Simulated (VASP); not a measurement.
# B4AsN3 (P-43m) in VASP: further runs, part 2 of 2

VASP 6.6.1. Earlier steps stand in the parts before.

### 3 Relaxation of cell and atoms, r2SCAN

This run uses another cell than the first one, of 7.81 Å³/atom.

The input, POSCAR:

```
B4AsN3
1.0
    3.9681648676      0.0000000000      0.0000000000
    0.0000000000      3.9681648676      0.0000000000
    0.0000000000      0.0000000000      3.9681648676
N B As
3 4 1
Direct
    0.5000000000      0.0000000000      0.0000000000
    0.0000000000      0.5000000000      0.0000000000
    0.0000000000      0.0000000000      0.5000000000
    0.2264088380      0.7735911620      0.7735911620
    0.7735911620      0.2264088380      0.7735911620
    0.7735911620      0.7735911620      0.2264088380
    0.2264088380      0.2264088380      0.2264088380
    0.5000000000      0.5000000000      0.5000000000
```

The input, INCAR.step1:

```
PREC = Accurate
ENCUT = 600
ISMEAR = -1
SIGMA = 0.02
LREAL = False
LASPH = True
NELM = 80
GGA = PE
ALGO = Normal
EDIFF = 1E-4
LWAVE = True
LCHARG = False
```

The input, INCAR.step2:

```
PREC = Accurate
ENCUT = 600
EDIFF = 1E-6
ISMEAR = -1
SIGMA = 0.02
LREAL = False
LASPH = True
NELM = 80
ALGO = Normal
ISIF = 3
LWAVE = False
LCHARG = False
METAGGA = R2SCAN
LMIXTAU = True
IBRION = 2
NSW = 80
EDIFFG = -0.005
ISTART = 1
```

The input, KPOINTS:

```
Automatic mesh
0
Gamma
  6 6 6
```

Potentials or basis: VASP PAW PBE potentials, release 64 (N, B, As).

Command:

```sh
> cat potpaw_PBE.64/N/POTCAR potpaw_PBE.64/B/POTCAR potpaw_PBE.64/As/POTCAR > POTCAR
> cp INCAR.step1 INCAR
> mpirun -np 1 vasp_std > vasp.out
> cp INCAR.step2 INCAR
> mpirun -np 1 vasp_std > vasp.out
```

Run time: 7.4 min. Hardware: 1 thread of Intel Xeon Platinum 8259CL at 2.50GHz (Skylake/Cascade Lake), shared host; peak memory 0.2 GiB.

The run converged. Its results:

```
Free energy                           : -74.1488 eV
Relaxed volume                        : 7.76 Å³/atom
Relaxed cell                          : a = 3.959 Å, b = 3.959 Å, c = 3.959 Å, α = 90.00°, β = 90.00°, γ = 90.00°
Space group after relaxing (to 0.1 Å) : P-43m (No. 215)
Energy gained by relaxing             : 0.4 meV/atom
Ionic steps                           : 5
Pressure after relaxing               : 0.0 GPa
Band gap on the k mesh                : 0.99 eV
```

Step by step:
```tsv
step	energy change (eV)	largest force (eV/Å)	pressure (GPa)	volume (Å³)
1	0.0000	0.1688	-2.03	62.48
2	0.0046	0.3793	2.58	61.59
3	-0.0034	0.0440	-0.24	62.13
4	-0.0034	0.0305	0.20	62.01
5	-0.0035	0.0011	0.01	62.06
```

Final structure:
```
N B As
1.0
     3.95912    0.00000    0.00000
     0.00000    3.95912    0.00000
     0.00000    0.00000    3.95912
N B As
3 4 1
Direct
  0.50000 0.00000 0.00000
  0.00000 0.50000 0.00000
  0.00000 0.00000 0.50000
  0.22674 0.77326 0.77326
  0.77326 0.22674 0.77326
  0.77326 0.77326 0.22674
  0.22674 0.22674 0.22674
  0.50000 0.50000 0.50000
```

Levels at points of the mesh, in eV from the valence-band top:
```
           k point  band 14  band 15  band 16  band 17  band 18  band 19
(0.00, 0.00, 0.00)     0.00     0.00     0.00     0.99     2.98     2.98
(0.50, 0.00, 0.00)    -4.18    -2.08    -2.08     3.13     5.02     6.40
(0.50, 0.50, 0.00)    -3.55    -1.38    -1.38     5.82     6.36     6.36
(0.50, 0.50, 0.50)    -0.56    -0.56    -0.56     5.21     5.21     5.21
```

Caveat: the PAW data sets were made with another functional, which shifts forces and pressure a little.

### 4 Single point, PBE, non-collinear spin, zero start, spin-orbit coupling

This run uses another cell than the first one, of 7.72 Å³/atom.

The input, INCAR:

```
SYSTEM = B4AsN3
ALGO = Normal ; EDIFF = 1E-6
ENCUT = 520 ; GGA = PE
GGA_COMPAT = .FALSE. ; ISIF = 2
ISMEAR = -1 ; LASPH = .TRUE.
LCHARG = .FALSE. ; LORBIT = 11
LORBMOM = .TRUE. ; LREAL = .FALSE.
LSORBIT = .TRUE. ; LWAVE = .FALSE.
MAGMOM = 0 0 0 0 0 0 0 0 0 0 0 0 0 0 0 0 0 0 0 0 0 0 0 0 ; NBANDS = 50
NELM = 150 ; PREC = Accurate
SIGMA = 0.02
```

The input, KPOINTS:

```
k-points
0
G
  6 6 6
  0 0 0
```

The input, POSCAR:

```
B4AsN3
1.0
    3.9535267229      0.0000000000      0.0000000000
    0.0000000000      3.9535267229      0.0000000000
    0.0000000000      0.0000000000      3.9535267229
N B As
3 4 1
Direct
    0.5000000000      0.0000000000      0.0000000000
    0.0000000000      0.5000000000      0.0000000000
    0.0000000000      0.0000000000      0.5000000000
    0.2269582761      0.7730417239      0.7730417239
    0.7730417239      0.2269582761      0.7730417239
    0.7730417239      0.7730417239      0.2269582761
    0.2269582761      0.2269582761      0.2269582761
    0.5000000000      0.5000000000      0.5000000000
```

Potentials or basis: VASP PAW PBE potentials, release 64 (N, B, As).

Command:

```sh
> cat potpaw_PBE.64/N/POTCAR potpaw_PBE.64/B/POTCAR potpaw_PBE.64/As/POTCAR > POTCAR
> mpirun -np 1 vasp_ncl > vasp.out
```

OUTCAR:

```text
SYSTEM = B4AsN3
   EDIFF = 1E-6
   ENCUT = 520
   GGA = PE
   ISIF = 2
   ISMEAR = -1
   LASPH = .TRUE.
   LORBIT = 11
   LREAL = .FALSE.
   LSORBIT = .TRUE.
   NELM = 150
   PREC = Accurate

 ion  position               nearest neighbor table
   1  0.500  0.000  0.000-   4 1.67   5 1.67   6 1.67   7 1.67
   2  0.000  0.500  0.000-   4 1.67   5 1.67   6 1.67   7 1.67
   3  0.000  0.000  0.500-   4 1.67   5 1.67   6 1.67   7 1.67
   4  0.227  0.773  0.773-   1 1.67   2 1.67   3 1.67   8 1.87
   5  0.773  0.227  0.773-   1 1.67   2 1.67   3 1.67   8 1.87
   6  0.773  0.773  0.227-   1 1.67   2 1.67   3 1.67   8 1.87
   7  0.227  0.227  0.227-   1 1.67   2 1.67   3 1.67   8 1.87
   8  0.500  0.500  0.500-   4 1.87   5 1.87   6 1.87   7 1.87

  LATTYP: Found a simple cubic cell.
 ALAT       =     3.9535267229

  Lattice vectors:

 A1 = (   3.9535267229,   0.0000000000,   0.0000000000)
[... 1600 lines left out ...]
--------------------------------------------------
tot          7.384  14.806   0.129  22.319

 magnetization (x)

# of ion       s       p       d       tot
------------------------------------------
    1        0.000  -0.000   0.000  -0.000
    2       -0.000   0.000   0.000   0.000
    3        0.000  -0.000   0.000  -0.000
    4        0.000   0.000   0.000   0.000
    5        0.000   0.000   0.000   0.000
    6        0.000   0.000   0.000   0.000
    7        0.000   0.000   0.000   0.000
    8       -0.000  -0.000   0.000  -0.000
--------------------------------------------------
tot          0.000   0.000   0.000   0.000

 magnetization (y)

# of ion       s       p       d       tot
------------------------------------------
    1        0.000   0.000   0.000   0.000
    2        0.000   0.000   0.000   0.000
    3        0.000   0.000   0.000   0.000
    4        0.000   0.000   0.000   0.000
    5        0.000   0.000   0.000   0.000
    6        0.000  -0.000   0.000  -0.000
    7        0.000   0.000   0.000   0.000
    8       -0.000   0.000   0.000  -0.000
--------------------------------------------------
tot          0.000   0.000   0.000   0.000

 magnetization (z)

# of ion       s       p       d       tot
------------------------------------------
    1        0.000   0.000   0.000   0.000
    2        0.000   0.000   0.000   0.000
    3       -0.000  -0.000   0.000  -0.000
    4        0.000   0.000   0.000   0.000
    5        0.000  -0.000   0.000   0.000
    6        0.000   0.000   0.000   0.000
    7       -0.000   0.000   0.000   0.000
    8        0.000   0.000   0.000   0.000
--------------------------------------------------
tot          0.000   0.000   0.000   0.000
```

Run time: 5 min. Hardware: 1 thread of Intel Xeon Platinum 8259CL at 2.50GHz (Skylake/Cascade Lake), shared host; peak memory 0.33 GiB.

What came out:

```
Free energy                                           : -58.3557 eV
Pressure                                              : 4.2 GPa
Largest force                                         : 0.406 eV/Å
Net moment                                            : 0.00 μB per cell
Valence electrons inside the program's atomic spheres : N 3.78; B 1.89; As 3.42
```

Forces in eV/Å, atoms in the order of the input:
```
N    0.000  0.000  0.000
N    0.000  0.000  0.000
N    0.000  0.000  0.000
B   -0.235  0.235  0.235
B    0.235 -0.235  0.235
B    0.235  0.235 -0.235
B   -0.235 -0.235 -0.235
As   0.000  0.000  0.000
```

Moments on the atoms (μB; x, y, z):
```
N   0.00 0.00 0.00
N   0.00 0.00 0.00
N   0.00 0.00 0.00
B   0.00 0.00 0.00
B   0.00 0.00 0.00
B   0.00 0.00 0.00
B   0.00 0.00 0.00
As  0.00 0.00 0.00
```

Caveat: the cell stands under pressure.

### 5 The runs side by side

| task | level | spin | cell | cutoff (eV) | gap on the mesh (eV) | pressure (GPa) | relaxed volume (Å³/atom) |
| --- | --- | --- | --- | --- | --- | --- | --- |
| relaxation of cell and atoms | PBE | off | relaxed from a = 3.694 Å, 8 atoms, atomic positions A | 600 | 0.57 | 0.0 | 7.83 |
| relaxation of cell and atoms | r2SCAN | off | relaxed from a = 3.968 Å, 8 atoms, atomic positions B | 600 | 0.99 | 0.0 | 7.76 |
| single point | PBE | non-collinear, zero start, SOC | a = 3.954 Å, 8 atoms, atomic positions B | 520 | - | 4.2 | - |

Alike in all rows: potentials or basis VASP PAW PBE potentials, release 64 (N, B, As); k mesh 6 × 6 × 6; smearing fermi-dirac 0.02 eV.

Caveats: the volume moved by over 15 % at a fixed basis, so the end points are rough (at least some runs); the PAW data sets were made with another functional, which shifts forces and pressure a little (at least some runs); the cell stands under pressure (at least some runs).

Absolute energies hang on the potentials; compare differences alone.
